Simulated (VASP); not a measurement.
Input of a VASP 6.6.1 run:

File INCAR:

```
SYSTEM = CuF
PREC = Accurate
ENCUT = 520
EDIFF = 1E-6
ISMEAR = -1
SIGMA = 0.02
LREAL = .False.
LASPH = .True.
NELM = 100
ALGO = Fast
ISIF = 2
LWAVE = .False.
LCHARG = .True.
GGA = PE
LELF = .True.
LVHAR = .True.
NBANDS = 26
```

The input KPOINTS:

```
regular mesh
0
Gamma
  12 12 6
  0 0 0
```

POSCAR

```
CuF
1.0
    3.6086538685      0.0000000000      0.0000000000
   -1.8043269342      3.1251859236      0.0000000000
    0.0000000000      0.0000000000      5.0825198265
Cu F
2 2
Direct
    0.3333333333      0.6666666667      0.2500000000
    0.6666666667      0.3333333333      0.7500000000
    0.6666666667      0.3333333333      0.2500000000
    0.3333333333      0.6666666667      0.7500000000
```

Potentials or basis: VASP PAW PBE potentials, release 64 (Cu, F).

The run is started by

```sh
$ cat potpaw_PBE.64/Cu/POTCAR potpaw_PBE.64/F/POTCAR > POTCAR
$ mpirun -np 1 vasp_std > vasp.out
```

Q: What does it give for the pressure?

A: -0.9 GPa.

Q: What does it give for the band gap on the k mesh?

A: None (metal or under the smearing width).

Stress tensor (GPa, compression positive):
```
-1.71  0.00  0.00
 0.00 -1.71  0.00
 0.00  0.00  0.61
```

Caveat: the run has no spin polarisation; semilocal functionals often make such compounds metallic where correlation or magnetic order opens a gap, which also shifts bond lengths.

The PBE single point behind this (4 atoms in its input) took 53 s of wall time on one MPI rank of Intel Xeon 6975P-C (Granite Rapids). The host was shared with other jobs.
